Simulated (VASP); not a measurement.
Calculation: PBEsol GGA, VASP's PBE PAW potentials (set 64) (plane waves; VASP).

A VASP calculation is set up with these files.

**INCAR**
```
ALGO = Normal
EDIFF = 1E-8
ENCUT = 520
GGA = PS
IBRION = 8
ISMEAR = 0
LASPH = .TRUE.
LCHARG = .FALSE.
LEPSILON = .TRUE.
LMAXMIX = 6
LREAL = .FALSE.
LWAVE = .FALSE.
NELM = 100
NSW = 1
PREC = Accurate
SIGMA = 0.01
SYSTEM = K2PtC2
```

POSCAR:
```
K2PtC2
1
    5.0917263538     0.0000000000    -0.0000000000
   -2.5458631769     4.4095643975     0.0000000000
   -0.0000000000    -0.0000000000     5.2022945329
K Pt C
2 1 2
Direct
  0.3333330000   0.6666670000   0.7734546678
  0.6666670000   0.3333330000   0.2265453322
  0.0000000000   1.0000000000   0.5000000000
  0.0000000000   0.0000000000   0.8777059689
  0.0000000000   0.0000000000   0.1222940311
```

**KPOINTS**
```
Automatic mesh
0
Gamma
6 6 5
0 0 0
```

POTCAR, in this order: K_sv Pt C (PBE.64 set). Program: vasp_std.

What VASP printed:

OUTCAR:
```
 ion  position               nearest neighbor table
   1  0.333  0.667  0.773-   3 3.27   3 3.27   3 3.27   2 3.77   2 3.77   2 3.77
   2  0.667  0.333  0.227-   3 3.27   3 3.27   3 3.27   1 3.77   1 3.77   1 3.77
   3  0.000  0.000  0.500-   4 1.96   5 1.96   1 3.27   2 3.27   2 3.27   1 3.27   2 3.27   1 3.27
  LATTYP: Found a hexagonal cell.
 ALAT       =     5.0917263538
 C/A-ratio  =     1.0217152634
 Subroutine PRICEL returns:
 Original cell was already a primitive cell.
 Subroutine GETGRP returns: Found 12 space group operations
The static configuration has the point symmetry D_3d.
The dynamic configuration has the point symmetry D_3d.
 Subroutine INISYM returns: Found 12 space group operations
 Subroutine IBZKPT returns following result:
 Found     27 irreducible k-points:

 Following reciprocal coordinates:
            Coordinates               Weight
  0.000000  0.000000  0.000000      1.000000
  0.166667  0.000000  0.000000      6.000000
  0.333333 -0.000000  0.000000      6.000000
  0.500000  0.000000  0.000000      3.000000
  0.166667  0.166667  0.000000      6.000000
  0.333333  0.166667  0.000000     12.000000
  0.333333  0.333333  0.000000      2.000000
  0.000000  0.000000  0.200000      2.000000
  0.166667  0.000000  0.200000      6.000000
  0.000000  0.166667  0.200000      6.000000
  0.333333 -0.000000  0.200000      6.000000
  0.000000  0.333333  0.200000      6.000000
  0.500000  0.000000  0.200000      6.000000
  0.166667  0.166667  0.200000     12.000000
  0.333333  0.166667  0.200000     12.000000
 -0.166667  0.500000  0.200000     12.000000
  0.333333  0.333333  0.200000      4.000000
  0.000000  0.000000  0.400000      2.000000
  0.166667  0.000000  0.400000      6.000000
  0.000000  0.166667  0.400000      6.000000
  0.333333 -0.000000  0.400000      6.000000
  0.000000  0.333333  0.400000      6.000000
...
```

OUTCAR:
```


 HEAD OF MICROSCOPIC STATIC DIELECTRIC TENSOR (INDEPENDENT PARTICLE, excluding Hartree and local field effects)
 ------------------------------------------------------
           4.334740     0.000000     0.000000
           0.000000     4.334740     0.000000
           0.000000     0.000000     9.769235
 ------------------------------------------------------

 MACROSCOPIC STATIC DIELECTRIC TENSOR (including local field effects in DFT)
 ------------------------------------------------------
           3.437999     0.000000    -0.000000
           0.000000     3.437999     0.000000
           0.000000     0.000000     8.757782
 ------------------------------------------------------

 PIEZOELECTRIC TENSOR (including local field effects)  for field in x, y, z        (e  Angst)
          XX          YY          ZZ          XY          YZ          ZX
  --------------------------------------------------------------------------------
  x     0.00000     0.00000     0.00000     0.00000     0.00000     0.00000
  y     0.00000     0.00000     0.00000     0.00000     0.00000     0.00000
  z     0.00000     0.00000     0.00000     0.00000     0.00000     0.00000

 PIEZOELECTRIC TENSOR (including local field effects)  for field in x, y, z        (C/m^2)
          XX          YY          ZZ          XY          YZ          ZX
  --------------------------------------------------------------------------------
  x     0.00000     0.00000     0.00000     0.00000     0.00000     0.00000
  y     0.00000     0.00000     0.00000     0.00000     0.00000     0.00000
  z     0.00000     0.00000     0.00000     0.00000     0.00000     0.00000

 BORN EFFECTIVE CHARGES (including local field effects) (in |e|, cummulative output)
 ---------------------------------------------------------------------------------
 ion    1
    1     1.19896     0.00000    -0.00000
    2     0.00000     1.19896     0.00000
    3     0.00000     0.00000     0.82700
 ion    2
    1     1.19896     0.00000    -0.00000
    2     0.00000     1.19896     0.00000
    3     0.00000     0.00000     0.82700
 ion    3
    1    -1.34733     0.00000     0.00000
    2     0.00000    -1.34733     0.00000
    3     0.00000     0.00000    -3.11432
 ion    4
    1    -0.52530     0.00000     0.00000
    2     0.00000    -0.52530     0.00000
    3     0.00000     0.00000     0.73016
 ion    5
    1    -0.52530     0.00000     0.00000
    2     0.00000    -0.52530     0.00000
    3    -0.00000     0.00000     0.73016
```
(Selected blocks of OUTCAR.)

The dielectric response may not be converged in the k-mesh; for small gaps it tends to come out too large.

The structure comes from a computed database's K2PtC2 entry (P-3m1); how it stands against other phases isn't given here. It was relaxed first.
